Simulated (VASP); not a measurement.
Output of a VASP run:

**OSZICAR**
```
       N       E                     dE             d eps       ncg     rms          rms(c)
DAV:   1     0.559582053357E+02    0.55958E+02   -0.89198E+03   848   0.135E+03
DAV:   2    -0.189740061864E+02   -0.74932E+02   -0.69570E+02  1148   0.256E+02
DAV:   3    -0.220344594485E+02   -0.30605E+01   -0.30412E+01  1100   0.461E+01
DAV:   4    -0.221365110538E+02   -0.10205E+00   -0.10203E+00  1080   0.780E+00
DAV:   5    -0.221382003310E+02   -0.16893E-02   -0.16892E-02  1088   0.832E-01    0.325E+01
DAV:   6    -0.184941474258E+02    0.36441E+01   -0.18535E+01   988   0.317E+01    0.335E+01
DAV:   7    -0.183327714026E+02    0.16138E+00   -0.13617E+00  1028   0.890E+00    0.247E+01
DAV:   8    -0.183226412924E+02    0.10130E-01   -0.27102E-01  1060   0.490E+00    0.868E+00
DAV:   9    -0.183117490697E+02    0.10892E-01   -0.43641E-02  1060   0.177E+00    0.702E-01
DAV:  10    -0.183118617311E+02   -0.11266E-03   -0.63667E-04  1024   0.257E-01    0.611E-01
DAV:  11    -0.183120367987E+02   -0.17507E-03   -0.81051E-04   964   0.315E-01    0.923E-02
DAV:  12    -0.183120283114E+02    0.84873E-05   -0.85920E-05   992   0.841E-02    0.112E-01
DAV:  13    -0.183120277852E+02    0.52622E-06   -0.44161E-06  1124   0.195E-02    0.316E-02
DAV:  14    -0.183120275847E+02    0.20048E-06   -0.56276E-07  1036   0.728E-03    0.126E-02
DAV:  15    -0.183120274082E+02    0.17649E-06   -0.28157E-07   924   0.538E-03    0.749E-04
DAV:  16    -0.183120273977E+02    0.10505E-07   -0.48746E-09   436   0.753E-04
   1 F= -.18312027E+02 E0= -.18312026E+02  d E =-.295029E-05
```

### OUTCAR
```
------------------------ aborting loop because EDIFF is reached ----------------------------------------
  FORCE on cell =-STRESS in cart. coord.  units (eV):
  Direction    XX          YY          ZZ          XY          YZ          ZX
  --------------------------------------------------------------------------------------
  Total        0.9247952      0.9247952      0.9247952     -0.0000000      0.0000000      0.0000000
  in kB       51.8150021     51.8150021     51.8150021     -0.0000000      0.0000000      0.0000000
  external PRESSURE =      51.8150021 kB  Pullay stress =       0.0000000 kB
  volume of cell :       28.60
      direct lattice vectors                 reciprocal lattice vectors
     0.000000000  2.427114232  2.427114232    -0.206005961  0.206005961  0.206005961
     2.427114232  0.000000000  2.427114232     0.206005961 -0.206005961  0.206005961
     2.427114232  2.427114232  0.000000000     0.206005961  0.206005961 -0.206005961
 POSITION                                       TOTAL-FORCE (eV/Angst)
 -----------------------------------------------------------------------------------
      0.00000      0.00000      0.00000         0.000000      0.000000      0.000000
      2.42711      2.42711      2.42711        -0.000000     -0.000000      0.000000
 -----------------------------------------------------------------------------------
    total drift:                                0.000000      0.000000      0.000000
  FREE ENERGIE OF THE ION-ELECTRON SYSTEM (eV)
  ---------------------------------------------------
  free  energy   TOTEN  =       -18.3120273977 eV

  energy  without entropy=      -18.3120244474  energy(sigma->0) =      -18.31202592
```
(Selected blocks of OUTCAR.)

### POSCAR
```
YN
1
    0.0000000000     2.4271142318     2.4271142318
    2.4271142318     0.0000000000     2.4271142318
    2.4271142318     2.4271142318     0.0000000000
Y N
1 1
Direct
  0.0000000000   0.0000000000   0.0000000000
  0.5000000000   0.5000000000   0.5000000000
```

Question: Reconstruct the remaining input files.

Answer: One answer among several that fit: the input of the run itself, PW91 GGA, plane waves, VASP's PBE PAW potentials (set 64).

File KPOINTS:
```
Automatic mesh
0
Gamma
9 9 9
0 0 0
```

### INCAR
```
SYSTEM = YN
PREC = Accurate; ENCUT = 520; LREAL = .False.
LASPH = .True.
EDIFF = 1E-7; NELM = 100; ALGO = Normal
LMAXMIX = 4
ISMEAR = 0; SIGMA = 0.05
GGA = 91
ISIF = 2
LWAVE = .False.; LCHARG = .False.
```

POTCAR, in this order: Y_sv N (PBE.64 set). Program: vasp_std.

The compound is YN in the rock salt structure. This cell is one point of a volume scan, at 0.97 of the reference volume.
